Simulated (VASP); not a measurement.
# ZnH2: band edges, masses and strain, part 3 of 10

Wanted: where the band edges of ZnH2 lie, how heavy the carriers are and how strain moves the gap. The cell is generated by rule, not measured, and may not be a known phase.

VASP 6.6.1, plane waves and PAW; the level of theory is named at each step.

So far, least gap on mesh and path (eV): step 3 (bands on a dense mesh) 1.23.

The structure was built from a prototype and need not be the compound's stable phase.

**5. Bands with spin-orbit coupling**

This step: PBEsol, spin-orbit coupling; plane waves and PAW (Zn, H); invented cell (VASP 6.6.1).

Spin-orbit coupling can split and shift the band edges, more so for heavy elements, so the bands are solved again with spinors.

File INCAR:

```
SYSTEM = ZnH2
PREC = Accurate
ENCUT = 400
EDIFF = 1E-06
NELM = 100
ISMEAR = 0
SIGMA = 0.02
LREAL = .FALSE.
ALGO = Normal
GGA = PS
LNONCOLLINEAR = .TRUE.
MAGMOM = 0 0 0 0 0 0 0 0 0
NBANDS = 26
GGA_COMPAT = .FALSE.
LASPH = .TRUE.
LSORBIT = .TRUE.
LORBIT = 11
LWAVE = .FALSE.
LCHARG = .FALSE.
KPAR = 4
ISIF = 2
```

File POSCAR:

```
ZnH2
1.0
    3.0264171230      0.0000000000      0.0000000000
   -1.5132085620      2.6209541110      0.0000000000
    0.0000000000      0.0000000000      5.3710600000
Zn H
1 2
Direct
    0.0000000000      0.0000000000      0.0000000000
    0.3333333330      0.6666666670      0.1599022524
    0.6666666670      0.3333333330      0.8400977476
```

File KPOINTS:

```
Automatic mesh
0
Gamma
10 10 6
0 0 0
```

File KPOINTS_OPT:

```
Line mode
16
Line-mode
Reciprocal
  0.00000000   0.00000000   0.00000000 GAMMA
  0.50000000   0.00000000   0.00000000 M

  0.50000000   0.00000000   0.00000000 M
  0.33333333   0.33333333   0.00000000 K

  0.33333333   0.33333333   0.00000000 K
  0.00000000   0.00000000   0.00000000 GAMMA

  0.00000000   0.00000000   0.00000000 GAMMA
  0.00000000   0.00000000   0.50000000 A

  0.00000000   0.00000000   0.50000000 A
  0.50000000   0.00000000   0.50000000 L

  0.50000000   0.00000000   0.50000000 L
  0.33333333   0.33333333   0.50000000 H

  0.33333333   0.33333333   0.50000000 H
  0.00000000   0.00000000   0.50000000 A

  0.50000000   0.00000000   0.50000000 L
  0.50000000   0.00000000   0.00000000 M

  0.33333333   0.33333333   0.00000000 K
  0.33333333   0.33333333   0.50000000 H
```

Potentials, in the order of the species: Zn and H (PBE family, release 64).

Launch:

```console
mpirun -np 4 vasp_ncl
```

What it wrote:

```text
[... set-up lines as in an earlier step ...]
 entering main loop
       N       E                     dE             d eps       ncg     rms          rms(c)
DAV:   1     0.663448217067E+02    0.66345E+02   -0.55580E+03  3744   0.101E+03
DAV:   2    -0.189918967648E+01   -0.68244E+02   -0.64672E+02  3948   0.239E+02
DAV:   3    -0.755520785860E+01   -0.56560E+01   -0.56131E+01  4466   0.738E+01
DAV:   4    -0.762673924425E+01   -0.71531E-01   -0.71491E-01  4134   0.896E+00
DAV:   5    -0.762691216473E+01   -0.17292E-03   -0.17291E-03  4266   0.372E-01    0.507E+00
DAV:   6    -0.716273936701E+01    0.46417E+00   -0.76366E-01  4584   0.281E+01    0.370E+00
DAV:   7    -0.708618706391E+01    0.76552E-01   -0.34022E-01  3962   0.497E+00    0.120E+00
DAV:   8    -0.708214123011E+01    0.40458E-02   -0.18583E-02  4170   0.116E+00    0.328E-01
DAV:   9    -0.708284779418E+01   -0.70656E-03   -0.21707E-03  3976   0.479E-01    0.107E-01
DAV:  10    -0.708289974920E+01   -0.51955E-04   -0.35961E-04  4028   0.278E-01    0.456E-02
DAV:  11    -0.708293440908E+01   -0.34660E-04   -0.44983E-05  4136   0.598E-02    0.123E-02
DAV:  12    -0.708295470783E+01   -0.20299E-04   -0.25665E-05  3908   0.469E-02    0.627E-03
DAV:  13    -0.708295502142E+01   -0.31359E-06   -0.12274E-06  3952   0.151E-02
   1 F= -.70829550E+01 E0= -.70829550E+01  d E =-.144774E-32  mag=    -0.0000     0.0000    -0.0000
 Start KPOINTS_OPT (optional k-point list driver)
k-point batch [1-72\144]
       N       E                     dE             ncg
DAV:   1    -0.231044660489E+04   -0.19616E+05     3744
DAV:   2    -0.725593422136E+04   -0.49455E+04     3950
DAV:   3    -0.768551753158E+04   -0.42958E+03     4670
DAV:   4    -0.769098037515E+04   -0.54628E+01     4098
DAV:   5    -0.769099408707E+04   -0.13712E-01     4142
DAV:   6    -0.769099416062E+04   -0.73555E-04     4144
DAV:   7    -0.769099416118E+04   -0.56166E-06     3070
k-point batch [73-144\144]
       N       E                     dE             ncg
DAV:   1    -0.207548791542E+04   -0.35248E+05     3744
DAV:   2    -0.692933111417E+04   -0.48538E+04     3828
DAV:   3    -0.734156182902E+04   -0.41223E+03     4464
DAV:   4    -0.734671460402E+04   -0.51528E+01     4358
DAV:   5    -0.734672791567E+04   -0.13312E-01     4342
DAV:   6    -0.734672798773E+04   -0.72064E-04     4418
DAV:   7    -0.734672798828E+04   -0.55003E-06     3188
```

Run time: 55 s. Hardware: 4 MPI ranks of AMD EPYC 7R43, shared host; peak memory 1.1 GiB; 3.6 min of CPU time.

Parts of OUTCAR (step 5):

```text
   k-points           NKPTS =     72   k-points in BZ     NKDIM =     72   number of bands    NBANDS=     26

   NELECT =      14.0000    total number of electrons

 E-fermi :  -2.2790

 k-point     1 :       0.0000    0.0000    0.0000
  band No.  band energies     occupation
    ...
     10      -7.9349      1.00000
     11      -7.9250      1.00000
     12      -7.9250      1.00000
     13      -4.5675      1.00000
     14      -4.5675      1.00000
     15       2.3742      0.00000
     16       2.3742      0.00000
     17       8.3163      0.00000
     18       8.3163      0.00000
     19      10.0908      0.00000
    ...

  Total       -2.8106810     -2.8106810     -0.2010942      0.0000000      0.0000000     -0.0000000
  in kB     -105.6997435   -105.6997435     -7.5624388      0.0000000      0.0000000     -0.0000000
  external PRESSURE =     -72.9873086 kB  Pullay stress =       0.0000000 kB

 POSITION                                       TOTAL-FORCE (eV/Angst)
 -----------------------------------------------------------------------------------
      0.00000      0.00000      0.00000         0.000000      0.000000      0.000000
     -0.00000      1.74730      0.85884        -0.000000     -0.000000     -0.002657
      1.51321      0.87365      4.51222         0.000000      0.000000      0.002657
 -----------------------------------------------------------------------------------
    total drift:                               -0.000000     -0.000000      0.000000

  FREE ENERGIE OF THE ION-ELECTRON SYSTEM (eV)
  ---------------------------------------------------
  free  energy   TOTEN  =        -7.0829550214 eV

  energy  without entropy=       -7.0829550214  energy(sigma->0) =       -7.08295502

 Spin-Orbit-Coupling matrix elements
 Ion:    1  E_soc:     -0.0078818
 Ion:    2  E_soc:     -0.0000000
 Ion:    3  E_soc:     -0.0000000

 magnetization (x)
# of ion       s       p       d       tot
------------------------------------------
    1        0.000   0.000   0.000   0.000
    2        0.000   0.000   0.000   0.000
    3        0.000   0.000   0.000   0.000
--------------------------------------------------
tot          0.000   0.000   0.000   0.000

 magnetization (y)
# of ion       s       p       d       tot
------------------------------------------
    1        0.000   0.000   0.000   0.000
    2        0.000   0.000   0.000   0.000
    3       -0.000   0.000   0.000  -0.000
--------------------------------------------------
tot          0.000   0.000   0.000   0.000

 magnetization (z)
# of ion       s       p       d       tot
------------------------------------------
    1        0.000   0.000   0.000   0.000
    2        0.000   0.000   0.000   0.000
    3        0.000   0.000   0.000   0.000
--------------------------------------------------
tot          0.000   0.000   0.000   0.000

[... 8 parts as in an earlier step ...]

[... 8 further parts left out ...]
```

LASPH is switched on together with spin-orbit coupling, so the change from the scalar run holds both.

This step gave:

```
SCF cycles                 : 13
bands                      : 26
free energy (TOTEN)        : -7.083 eV
Fermi energy               : -2.279 eV
pressure                   : -7.299 GPa
least gap on mesh and path : 1.228 eV
valence top at k           : 0.2222, 0.2222, 0
```

The spin moment in the PAW sphere vanishes on all atoms.

On-site spin-orbit energy by atom:

```tsv
atom	on-site spin-orbit energy (eV)
Zn1	-0.0079
H2	0.0000
H3	0.0000
```

Electronic bands along the path, in eV, zero at the valence-band top; v1 is the highest filled band, c1 the lowest empty one:

```tsv
point	v4	v3	v2	v1	c1	c2	c3	c4
Γ	-5.61	-5.61	-2.25	-2.25	4.69	4.69	10.63	10.63
0.47 of the way	-5.57	-5.57	-1.01	-1.01	5.77	5.77	6.09	6.09
M	-3.71	-3.71	-1.36	-1.36	3.72	3.72	5.05	5.05
0.47 of the way	-3.06	-3.06	-1.19	-1.19	2.97	2.97	5.51	5.51
K	-1.45	-1.45	-1.45	-1.45	1.23	1.23	7.05	7.05
0.53 of the way	-5.45	-5.45	-0.69	-0.69	6.07	6.07	6.26	6.26
Γ	-5.61	-5.61	-2.25	-2.25	4.69	4.69	10.63	10.63
0.47 of the way	-5.61	-5.61	-2.48	-2.48	5.49	5.49	10.32	10.32
A	-5.59	-5.59	-2.74	-2.74	7.00	7.00	9.20	9.20
0.47 of the way	-5.54	-5.54	-1.45	-1.45	5.69	5.69	8.07	8.07
L	-3.66	-3.66	-1.29	-1.29	3.37	3.37	4.29	4.29
0.47 of the way	-3.01	-3.01	-1.13	-1.13	2.87	2.87	4.75	4.75
H	-1.41	-1.41	-1.41	-1.41	1.35	1.35	6.22	6.22
0.47 of the way	-5.21	-5.21	-0.74	-0.74	5.26	5.26	5.32	5.32
A	-5.59	-5.59	-2.74	-2.74	7.00	7.00	9.20	9.20
jump to L	-3.66	-3.66	-1.29	-1.29	3.37	3.37	4.29	4.29
0.47 of the way	-3.68	-3.68	-1.32	-1.32	3.51	3.51	4.60	4.60
M	-3.71	-3.71	-1.36	-1.36	3.72	3.72	5.05	5.05
jump to K	-1.45	-1.45	-1.45	-1.45	1.23	1.23	7.05	7.05
0.47 of the way	-1.43	-1.43	-1.43	-1.43	1.28	1.28	6.64	6.64
H	-1.41	-1.41	-1.41	-1.41	1.35	1.35	6.22	6.22
```

Of the projections kept (Zn, H), the largest for each band there; the rest of the weight can lie on other orbitals:

```tsv
point	v4	v3	v2	v1	c1	c2	c3	c4
Γ	Zn 1.00	Zn 1.00	H 0.65	H 0.65	Zn 0.91	Zn 0.91	H 0.80	H 0.80
M	H 0.55	H 0.55	Zn 0.78	Zn 0.78	Zn 0.57	Zn 0.57	Zn 0.83	Zn 0.83
K	Zn 0.55	Zn 0.55	Zn 0.57	Zn 0.57	Zn 0.98	Zn 0.98	Zn 0.91	Zn 0.91
Γ	Zn 1.00	Zn 1.00	H 0.65	H 0.65	Zn 0.91	Zn 0.91	H 0.80	H 0.80
A	Zn 0.99	Zn 0.99	H 0.65	H 0.65	H 0.95	H 0.95	Zn 0.71	Zn 0.71
L	H 0.55	H 0.55	Zn 0.77	Zn 0.77	Zn 0.61	Zn 0.61	Zn 0.85	Zn 0.85
```

**6. Effective masses with spin-orbit coupling**

The masses are taken again with the coupling, at the edges of the step before.

INCAR: that of step 5 with these lines changed.

```diff
@@ -3,3 +3,3 @@
 ENCUT = 400
-EDIFF = 1E-06
+EDIFF = 1E-08
 NELM = 100
@@ -20,2 +20 @@
 KPAR = 4
-ISIF = 2
```

POSCAR is that of step 5.

KPOINTS is that of step 5.

File KPOINTS_OPT:

```
points round the band edges
26
Reciprocal
  0.2222222200   0.2222222200   0.0000000000 1
  0.3333333300   0.3333333300   0.0000000000 1
  0.2183688660   0.2241488970   0.0000000000 1
  0.2260755740   0.2202955430   0.0000000000 1
  0.2222222200   0.2188851176   0.0000000000 1
  0.2222222200   0.2255593224   0.0000000000 1
  0.2222222200   0.2222222200  -0.0068386460 1
  0.2222222200   0.2222222200   0.0068386460 1
  0.2077721427   0.2294472587   0.0000000000 1
  0.2366722973   0.2149971813   0.0000000000 1
  0.2222222200   0.2097080859   0.0000000000 1
  0.2222222200   0.2347363541   0.0000000000 1
  0.2222222200   0.2222222200  -0.0256449225 1
  0.2222222200   0.2222222200   0.0256449225 1
  0.3294799760   0.3352600070   0.0000000000 1
  0.3371866840   0.3314066530   0.0000000000 1
  0.3333333300   0.3299962276   0.0000000000 1
  0.3333333300   0.3366704324   0.0000000000 1
  0.3333333300   0.3333333300  -0.0068386460 1
  0.3333333300   0.3333333300   0.0068386460 1
  0.3188832527   0.3405583687   0.0000000000 1
  0.3477834073   0.3261082913   0.0000000000 1
  0.3333333300   0.3208191959   0.0000000000 1
  0.3333333300   0.3458474641   0.0000000000 1
  0.3333333300   0.3333333300  -0.0256449225 1
  0.3333333300   0.3333333300   0.0256449225 1
```

Launch:

```console
mpirun -np 4 vasp_ncl
```

What it wrote:

```text
[... set-up lines as in an earlier step ...]
 entering main loop
       N       E                     dE             d eps       ncg     rms          rms(c)
[... 12 cycles as in an earlier step ...]
DAV:  13    -0.708295502185E+01   -0.31402E-06   -0.12317E-06  4120   0.151E-02    0.187E-03
DAV:  14    -0.708295580226E+01   -0.78041E-06   -0.83922E-07  3890   0.523E-03    0.200E-03
DAV:  15    -0.708295581547E+01   -0.13215E-07   -0.10293E-07  4184   0.508E-03    0.316E-04
DAV:  16    -0.708295583061E+01   -0.15134E-07   -0.76317E-09  3392   0.140E-03    0.138E-04
DAV:  17    -0.708295582746E+01    0.31418E-08   -0.19793E-09  2882   0.389E-04
   1 F= -.70829558E+01 E0= -.70829558E+01  d E =-.140774E-32  mag=    -0.0000     0.0000     0.0000
 Start KPOINTS_OPT (optional k-point list driver)
k-point batch [1-26\26]
       N       E                     dE             ncg
DAV:   1    -0.606437238699E+03   -0.13015E+05     1352
DAV:   2    -0.236444590295E+04   -0.17580E+04     1430
DAV:   3    -0.251485872546E+04   -0.15041E+03     1490
DAV:   4    -0.251671240693E+04   -0.18537E+01     1508
DAV:   5    -0.251671693171E+04   -0.45248E-02     1472
DAV:   6    -0.251671695404E+04   -0.22328E-04     1548
DAV:   7    -0.251671695422E+04   -0.18546E-06     1516
DAV:   8    -0.251671695422E+04   -0.19913E-08     1108
```

Run time: 46 s. Hardware: 4 MPI ranks; peak memory 1 GiB.

OUTCAR, selected parts (step 6):

```text
   NELECT =      14.0000    total number of electrons

 E-fermi :  -2.2783

 k-point     1 :       0.0000    0.0000    0.0000
  band No.  band energies     occupation
    ...
     10      -7.9339      1.00000
     11      -7.9241      1.00000
     12      -7.9241      1.00000
     13      -4.5670      1.00000
     14      -4.5670      1.00000
     15       2.3769      0.00000
     16       2.3769      0.00000
     17       8.3169      0.00000
     18       8.3169      0.00000
     19      10.0919      0.00000
    ...

  Total       -2.8058782     -2.8058782     -0.1985022      0.0000000      0.0000000      0.0000000
  in kB     -105.5191260   -105.5191260     -7.4649626      0.0000000      0.0000000      0.0000000
  external PRESSURE =     -72.8344049 kB  Pullay stress =       0.0000000 kB

 POSITION                                       TOTAL-FORCE (eV/Angst)
 -----------------------------------------------------------------------------------
      0.00000      0.00000      0.00000        -0.000000      0.000000      0.000000
     -0.00000      1.74730      0.85884        -0.000000      0.000000     -0.002459
      1.51321      0.87365      4.51222         0.000000     -0.000000      0.002459
 -----------------------------------------------------------------------------------
    total drift:                               -0.000000     -0.000000     -0.000000

  FREE ENERGIE OF THE ION-ELECTRON SYSTEM (eV)
  ---------------------------------------------------
  free  energy   TOTEN  =        -7.0829558275 eV

  energy  without entropy=       -7.0829558275  energy(sigma->0) =       -7.08295583

 Spin-Orbit-Coupling matrix elements
 Ion:    1  E_soc:     -0.0078819
 Ion:    2  E_soc:     -0.0000000
 Ion:    3  E_soc:     -0.0000000

 magnetization (x)
# of ion       s       p       d       tot
------------------------------------------
    1       -0.000   0.000   0.000  -0.000
    2        0.000   0.000   0.000   0.000
    3        0.000   0.000   0.000   0.000
--------------------------------------------------
tot          0.000   0.000   0.000   0.000

 magnetization (y)
# of ion       s       p       d       tot
------------------------------------------
    1       -0.000  -0.000  -0.000  -0.000
    2        0.000   0.000   0.000   0.000
    3        0.000   0.000   0.000   0.000
--------------------------------------------------
tot         -0.000  -0.000  -0.000  -0.000

 magnetization (z)
# of ion       s       p       d       tot
------------------------------------------
    1       -0.000   0.000  -0.000  -0.000
    2        0.000   0.000   0.000   0.000
    3        0.000   0.000   0.000   0.000
--------------------------------------------------
tot         -0.000   0.000  -0.000  -0.000

[... 9 parts as in an earlier step ...]

[... 8 further parts left out ...]
```

This step gave:

* SCF cycles: 17
* Fermi energy: -2.278 eV
* pressure: -7.283 GPa

The spin moment in the PAW sphere vanishes on all atoms.

On-site spin-orbit energy by atom:

```tsv
atom	on-site spin-orbit energy (eV)
Zn1	-0.0079
H2	0.0000
H3	0.0000
```

Central differences; holes have negative curvature. Effective masses along the Cartesian axes:

```tsv
edge	band from the gap	direction	step (Å⁻¹)	mass (electron masses)
VBM	-1	x	0.008	-0.5396
VBM	-2	x	0.008	-0.5396
VBM	-1	y	0.008	-0.4265
VBM	-2	y	0.008	-0.4265
VBM	-1	z	0.008	-2.6
VBM	-2	z	0.008	-2.6
VBM	-1	x	0.03	-0.5903
VBM	-2	x	0.03	-0.5903
VBM	-1	y	0.03	-0.4218
VBM	-2	y	0.03	-0.4218
VBM	-1	z	0.03	-2.434
VBM	-2	z	0.03	-2.434
CBM	1	x	0.008	0.2048
CBM	2	x	0.008	0.2048
CBM	1	y	0.008	0.2045
CBM	2	y	0.008	0.2045
CBM	1	z	0.008	4.758
CBM	2	z	0.008	4.758
CBM	1	x	0.03	0.2036
CBM	2	x	0.03	0.2036
CBM	1	y	0.03	0.2036
CBM	2	y	0.03	0.2036
CBM	1	z	0.03	4.907
CBM	2	z	0.03	4.907
```

(Part 3 of 10 ends here.)

[Lines on the potential files, build, host, timing and source positions are cut from VASP's logs without a mark.]

[Logs are printed without paths, hosts, clocks, repeated set-up lines and the standing remarks that a program may print on its own settings, such as how far it seeks lower states.]

[Hosts, paths, dates, database ids (printed as entryN), source tags and the programs' standing remarks are cut or masked in the printed files.]

[In band tables of VASP the shares of atoms and orbitals are scaled to a sum of 1 inside the atoms' spheres.]
